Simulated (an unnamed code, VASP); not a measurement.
# Cross-check of W (W(310) slab) between VASP and the unnamed code, part 2 of 2

Aim: how closely do two programs agree when they are given the same cell, functional and k mesh? The cell is taken from a series of runs on this material, whose earlier steps may have relaxed, scaled, displaced or heated it; both programs get it as it stands.

VASP 6.6.1 and the unnamed code.

So far: Starting point; the unnamed code: single point, PBEsol.

## 3. VASP: single point, PBEsol

Level of this step: PBEsol; plane waves and PAW (W) (VASP).

The same cell, functional, mesh and smearing now go to VASP, with its own data sets.

Lines of VASP's logs that name or quote its potential files are left out.

INCAR reads:

```
SYSTEM = W
PREC = Accurate
ENCUT = 520
EDIFF = 1E-06
NELM = 120
ISMEAR = -1
SIGMA = 0.1
LREAL = .FALSE.
ALGO = Normal
GGA = PS
NBANDS = 96
LASPH = .TRUE.
LORBIT = 11
LWAVE = .FALSE.
LCHARG = .FALSE.
ISIF = 2
GGA_COMPAT = .FALSE.
KPAR = 4
```

POSCAR reads:

```
W
1.0
    6.3700000000      0.0000000000      0.0000000000
   -1.5925000000      5.0359300000      0.0000000000
    0.0000000000      0.0000000000     27.0862300000
W
26
Direct
    0.2966700000      0.1863800000      0.2844400000
    0.4527200000      0.8095000000      0.3142100000
    0.1005600000      0.4021500000      0.3506200000
    0.2493400000      0.9976300000      0.3891600000
    0.3993200000      0.5968400000      0.4256800000
    0.0496600000      0.1990500000      0.4628800000
    0.2000000000      0.8000000000      0.5000000000
    0.3503400000      0.4009500000      0.5371200000
    0.0006800000      0.0031600000      0.5743200000
    0.1506600000      0.6023700000      0.6108400000
    0.2994400000      0.1978500000      0.6493800000
    0.4472800000      0.7905000000      0.6857900000
    0.1033300000      0.4136200000      0.7155600000
    0.7966700000      0.1863800000      0.2844400000
    0.9527200000      0.8095000000      0.3142100000
    0.6005600000      0.4021500000      0.3506200000
    0.7493400000      0.9976300000      0.3891600000
    0.8993200000      0.5968400000      0.4256800000
    0.5496600000      0.1990500000      0.4628800000
    0.7000000000      0.8000000000      0.5000000000
    0.8503400000      0.4009500000      0.5371200000
    0.5006800000      0.0031600000      0.5743200000
    0.6506600000      0.6023700000      0.6108400000
    0.7994400000      0.1978500000      0.6493800000
    0.9472800000      0.7905000000      0.6857900000
    0.6033300000      0.4136200000      0.7155600000
```

KPOINTS reads:

```
Automatic mesh
0
Gamma
6 7 1
0 0 0
```

PAW data sets: W (PBE family, release 64).

Command:

```sh
mpirun -np 4 vasp_std
```

Numbers of over 12 decimals in the logs are rounded to 6 here.

The program printed:

```text
[banner, memory and clock lines left out]
running    4 mpi-ranks, on    1 nodes
 distrk:  each k-point on    1 cores,    4 groups
 distr:  one band on    1 cores,    1 groups

 POSCAR found type information on POSCAR W
 POSCAR found :  1 types and      26 ions
|                                                                             |
|               ----> ADVICE to this user running VASP <----                  |
|                                                                             |
|     You have a (more or less) 'large supercell' and for larger cells it     |
|     might be more efficient to use real-space projection operators.         |
|     Therefore, try LREAL= Auto in the INCAR file.                           |
|     Mind: For very accurate calculation, you might also keep the            |
|     reciprocal projection scheme (i.e. LREAL=.FALSE.).                      |
|                                                                             |

|                                                                             |
|               ----> ADVICE to this user running VASP <----                  |
|                                                                             |
|     You enforced a specific xc type in the INCAR file but a different       |
|     [... a line on the potential file left out ...]
|     I HOPE YOU KNOW WHAT YOU ARE DOING!                                     |
|                                                                             |

 LDA part: xc-table for (Slater+PW92), standard interpolation
 POSCAR, INCAR and KPOINTS ok, starting setup
 FFT: planning ... GRIDC
 FFT: planning ... GRID_SOFT
 FFT: planning ... GRID
 WAVECAR not read
 entering main loop
       N       E                     dE             d eps       ncg     rms          rms(c)
DAV:   1     0.784850915329E+03    0.78485E+03   -0.61575E+04  4224   0.134E+03
DAV:   2    -0.247284992016E+03   -0.10321E+04   -0.98229E+03  5632   0.303E+02
DAV:   3    -0.358652398538E+03   -0.11137E+03   -0.10707E+03  5768   0.882E+01
DAV:   4    -0.367037586374E+03   -0.83852E+01   -0.81955E+01  6656   0.210E+01
DAV:   5    -0.367433587530E+03   -0.39600E+00   -0.38748E+00  6568   0.474E+00    0.994E+01
DAV:   6    -0.363011661538E+03    0.44219E+01   -0.12430E+02  7128   0.274E+01    0.526E+01
DAV:   7    -0.562764195718E+03   -0.19975E+03   -0.18598E+03  8192   0.128E+02    0.443E+01
DAV:   8    -0.355250772484E+03    0.20751E+03   -0.83432E+02  7368   0.787E+01    0.280E+01
DAV:   9    -0.348069321427E+03    0.71815E+01   -0.15961E+02  6984   0.309E+01    0.138E+01
DAV:  10    -0.345660770691E+03    0.24086E+01   -0.20234E+01  7128   0.110E+01    0.907E+00
DAV:  11    -0.345384381286E+03    0.27639E+00   -0.17897E+00  6400   0.369E+00    0.763E+00
DAV:  12    -0.345171509509E+03    0.21287E+00   -0.27266E-01  7136   0.109E+00    0.663E+00
DAV:  13    -0.344706353037E+03    0.46516E+00   -0.41721E-01  6240   0.110E+00    0.412E+00
DAV:  14    -0.344296077698E+03    0.41028E+00   -0.17164E+00  6560   0.226E+00    0.163E+00
[...]
DAV:  27    -0.344305895790E+03   -0.17669E-04   -0.98088E-06  5152   0.689E-03    0.193E-02
DAV:  28    -0.344305921715E+03   -0.25926E-04   -0.52304E-06  4424   0.554E-03    0.932E-03
DAV:  29    -0.344305945157E+03   -0.23442E-04   -0.46295E-06  4296   0.438E-03    0.357E-03
DAV:  30    -0.344305962668E+03   -0.17511E-04   -0.99529E-07  3088   0.310E-03    0.476E-03
DAV:  31    -0.344305965708E+03   -0.30404E-05   -0.38076E-07  2648   0.183E-03    0.180E-03
DAV:  32    -0.344305975818E+03   -0.10110E-04   -0.54889E-07  2896   0.192E-03    0.290E-03
DAV:  33    -0.344305979511E+03   -0.36923E-05   -0.21037E-07  2696   0.135E-03    0.181E-03
DAV:  34    -0.344305980502E+03   -0.99141E-06   -0.12141E-07  2640   0.827E-04
   1 F= -.34430598E+03 E0= -.34403523E+03  d E =-.541511E+00
```

OUTCAR, selected parts (step 3):

```text
ion  position               nearest neighbor table
   1  0.297  0.186  0.284-  15 2.60   2 2.61  16 2.63   3 2.63   4 2.99  14 3.19  14 3.19   2 3.24

  LATTYP: Found a simple monoclinic cell.
 ALAT       =     5.2817276733
 B/A-ratio  =     5.1282897710
 C/A-ratio  =     1.2060447630
 COS(beta)  =    -0.3015111908

 Subroutine GETGRP returns: Found  2 space group operations
 (whereof  1 operations were pure point group operations)

The static configuration has the point symmetry C_1 .
 The point group associated with its full space group is S_2 .

 Found     22 irreducible k-points:

   k-points           NKPTS =     22   k-points in BZ     NKDIM =     22   number of bands    NBANDS=     96

   dimension x,y,z NGX =    48 NGY =   40 NGZ =  210
   dimension x,y,z NGXF=    96 NGYF=   80 NGZF=  420

   ENCUT  =  520.0 eV  38.22 Ry    6.18 a.u.  11.84  9.82 50.36*2*pi/ulx,y,z

   NELECT =     156.0000    total number of electrons

 k-points in reciprocal lattice and weights: Automatic mesh
   0.00000000  0.00000000  0.00000000       0.024
   0.16666667  0.00000000  0.00000000       0.048
   0.33333333 -0.00000000  0.00000000       0.048
   0.50000000 -0.00000000  0.00000000       0.024
   0.00000000  0.14285714  0.00000000       0.048
   0.16666667  0.14285714  0.00000000       0.048
   0.33333333  0.14285714  0.00000000       0.048
   0.50000000  0.14285714  0.00000000       0.048
  -0.33333333  0.14285714  0.00000000       0.048
[...]
-0.33333333  0.42857143  0.00000000       0.048
  -0.16666667  0.42857143  0.00000000       0.048

 average (electrostatic) potential at core
       1 -43.8041       2 -43.8538       3 -43.9018       4 -43.9445       5 -43.9081
       6 -43.9571       7 -43.9209       8 -43.9571       9 -43.9081      10 -43.9445
      11 -43.9018      12 -43.8538      13 -43.8041      14 -43.8041      15 -43.8538
      16 -43.9018      17 -43.9445      18 -43.9081      19 -43.9571      20 -43.9209
      21 -43.9571      22 -43.9081      23 -43.9445      24 -43.9018      25 -43.8538
      26 -43.8041

 E-fermi :   1.4707

 k-point     1 :       0.0000    0.0000    0.0000
  band No.  band energies     occupation
    ...
     75       1.1372      1.93124
     76       1.1636      1.91135
     77       1.4549      1.07855
     78       1.5133      0.79008
     79       1.5684      0.54714
     80       1.6421      0.30532
     81       1.7437      0.12246
     82       1.8316      0.05275
     83       1.8768      0.03386
     84       1.9334      0.01937
    ...

 k-point     2 :       0.1667    0.0000    0.0000
  band No.  band energies     occupation
    ...
     76       1.2218      1.84678
     77       1.2397      1.81934
     78       1.3203      1.63623
     79       1.4324      1.18922
     80       1.4431      1.13712
     81       1.6257      0.35022
     82       1.7736      0.09223
     83       1.8025      0.06993
     84       1.9585      0.01511
     85       2.0375      0.00689
    ...

 k-point     3 :       0.3333   -0.0000    0.0000
  band No.  band energies     occupation
    ...
     75       0.8029      1.99749
     76       0.8580      1.99564
     77       0.9301      1.99106
     78       1.2030      1.87130
     79       1.3580      1.51065
     80       1.5954      0.44640
     81       1.6332      0.32904
     82       1.6894      0.20175
     83       1.8313      0.05290
     84       1.8766      0.03396
    ...

  Total      -44.8440661    -42.5296359    -26.7538874      0.0402251      0.1561399      0.0057293
  in kB      -82.6890281    -78.4213958    -49.3321222      0.0741721      0.2879100      0.0105645
  external PRESSURE =     -70.1475154 kB  Pullay stress =       0.0000000 kB

  energy-cutoff  :      520.00
  volume of cell :      868.90
      direct lattice vectors                 reciprocal lattice vectors
     6.370000000  0.000000000  0.000000000     0.156985871  0.049643264  0.000000000
    -1.592500000  5.035930000  0.000000000     0.000000000  0.198573054  0.000000000
     0.000000000  0.000000000 27.086230000     0.000000000  0.000000000  0.036919128

 POSITION                                       TOTAL-FORCE (eV/Angst)
 -----------------------------------------------------------------------------------
      1.59298      0.93860      7.70441         0.005494     -0.183916      0.876570
      1.59470      4.07659      8.51076        -0.014526      0.289729      0.352474
      0.00014      2.02520      9.49697         0.006223     -0.103260     -0.034334
     -0.00043      5.02399     10.54088         0.008155     -0.001108     -0.015464
      1.59320      3.00564     11.53007        -0.010404     -0.010575     -0.033824
     -0.00065      1.00240     12.53767         0.010791      0.015659      0.001872
      0.00000      4.02874     13.54312        -0.000000      0.000000      0.000000
      1.59315      2.01916     14.54856        -0.010791     -0.015659     -0.001872
     -0.00070      0.01591     15.55616         0.010404      0.010575      0.033824
      0.00043      3.03349     16.54535        -0.008155      0.001108      0.015464
      1.59236      0.99636     17.58926        -0.006223      0.103260      0.034334
      1.59030      3.98090     18.57547         0.014526     -0.289729     -0.352474
     -0.00048      2.08296     19.38182        -0.005494      0.183916     -0.876570
      4.77798      0.93860      7.70441         0.005494     -0.183916      0.876570
      4.77970      4.07659      8.51076        -0.014526      0.289729      0.352474
      3.18514      2.02520      9.49697         0.006223     -0.103260     -0.034334
      3.18457      5.02399     10.54088         0.008155     -0.001108     -0.015464
      4.77820      3.00564     11.53007        -0.010404     -0.010575     -0.033824
      3.18435      1.00240     12.53767         0.010791      0.015659      0.001872
      3.18500      4.02874     13.54312        -0.000000      0.000000      0.000000
      4.77815      2.01916     14.54856        -0.010791     -0.015659     -0.001872
      3.18430      0.01591     15.55616         0.010404      0.010575      0.033824
      3.18543      3.03349     16.54535        -0.008155      0.001108      0.015464
      4.77736      0.99636     17.58926        -0.006223      0.103260      0.034334
      4.77530      3.98090     18.57547         0.014526     -0.289729     -0.352474
      3.18452      2.08296     19.38182        -0.005494      0.183916     -0.876570
 -----------------------------------------------------------------------------------
    total drift:                               -0.000000      0.000002     -0.000001

  FREE ENERGIE OF THE ION-ELECTRON SYSTEM (eV)
  ---------------------------------------------------
  free  energy   TOTEN  =      -344.3059805021 eV

  energy  without entropy=     -343.7644698100  energy(sigma->0) =     -344.03522516

 total charge
# of ion       s       p       d       tot
------------------------------------------
    1        0.689   0.424   4.138   5.252
    2        0.659   0.572   4.109   5.339
    3        0.679   0.675   4.173   5.527
    4        0.657   0.700   4.150   5.508
    5        0.659   0.688   4.149   5.497
    6        0.661   0.700   4.141   5.502
    7        0.660   0.701   4.136   5.496
    8        0.661   0.700   4.141   5.502
    9        0.659   0.688   4.149   5.497
   10        0.657   0.700   4.150   5.508
   11        0.679   0.675   4.173   5.527
   12        0.659   0.572   4.109   5.339
   13        0.689   0.424   4.138   5.252
   14        0.689   0.424   4.138   5.252
   15        0.659   0.572   4.109   5.339
   16        0.679   0.675   4.173   5.527
   17        0.657   0.700   4.150   5.508
   18        0.659   0.688   4.149   5.497
   19        0.661   0.700   4.141   5.502
   20        0.660   0.701   4.136   5.496
   21        0.661   0.700   4.141   5.502
   22        0.659   0.688   4.149   5.497
   23        0.657   0.700   4.150   5.508
   24        0.679   0.675   4.173   5.527
   25        0.659   0.572   4.109   5.339
   26        0.689   0.424   4.138   5.252
--------------------------------------------------
tot         17.341  16.437 107.715 141.493

[... 3 further parts left out ...]
```

The data set W keeps the semicore shell frozen, which is cheaper and a little less accurate.

## 4. Side by side

Known differences besides the potentials themselves: the data sets hold 364 valence electrons in the unnamed code (on its default PAW (the set named soft_2) files) and 156 in VASP; the cutoff is 420 eV in the unnamed code and 520 eV in VASP; the unnamed code makes its cores anew for this functional, VASP keeps those of its PBE data sets. Total energies have different zeros and are not compared.

Forces on 7 of the 26 atoms, those with the largest forces and the largest differences (eV/Å; atoms numbered as in POSCAR):

| atom | unnamed code x, y, z | VASP x, y, z |
| --- | --- | --- |
| W1 | 0.006, -0.068, 0.574 | 0.005, -0.184, 0.877 |
| W12 | 0.016, -0.095, -0.281 | 0.015, -0.290, -0.352 |
| W13 | -0.006, 0.068, -0.574 | -0.005, 0.184, -0.877 |
| W14 | 0.006, -0.068, 0.574 | 0.005, -0.184, 0.877 |
| W15 | -0.016, 0.095, 0.281 | -0.015, 0.290, 0.352 |
| W25 | 0.016, -0.095, -0.281 | 0.015, -0.290, -0.352 |
| W26 | -0.006, 0.068, -0.574 | -0.005, 0.184, -0.877 |

The forces differ by 90 meV/Å r.m.s., which is 39.2 % of the r.m.s. force of 0.229 eV/Å (both taken over all components). Where the cell holds vacuum, a pressure given here is an average over it and none of the material.

## 5. Results

```
r.m.s. force difference (single point, PBEsol) : 39 % of the r.m.s. force
```

The r.m.s. force difference is 39 % of the r.m.s. force (single point, PBEsol), beyond the 3 % picked in this series as the mark of a large difference. The data sets hold unlike numbers of valence electrons (364 in the unnamed code and 156 in VASP), so part of the differences may come from the potentials. What causes the difference of the single point, PBEsol pair stays open here. Such differences can come from data sets, numerical settings and the points named under the comparisons, not from the functional's error against experiment.

[Lines on the potential files, build, host, timing and source positions are cut from VASP's logs without a mark.]

[Logs are printed without paths, hosts, clocks, repeated set-up lines and the standing remarks that a program may print on its own settings, such as how far it seeks lower states.]

[Hosts, paths, dates, database ids (printed as entryN), source tags and the programs' standing remarks are cut or masked in the printed files.]

[VASP runs that did not converge can be left out without a line of their own.]
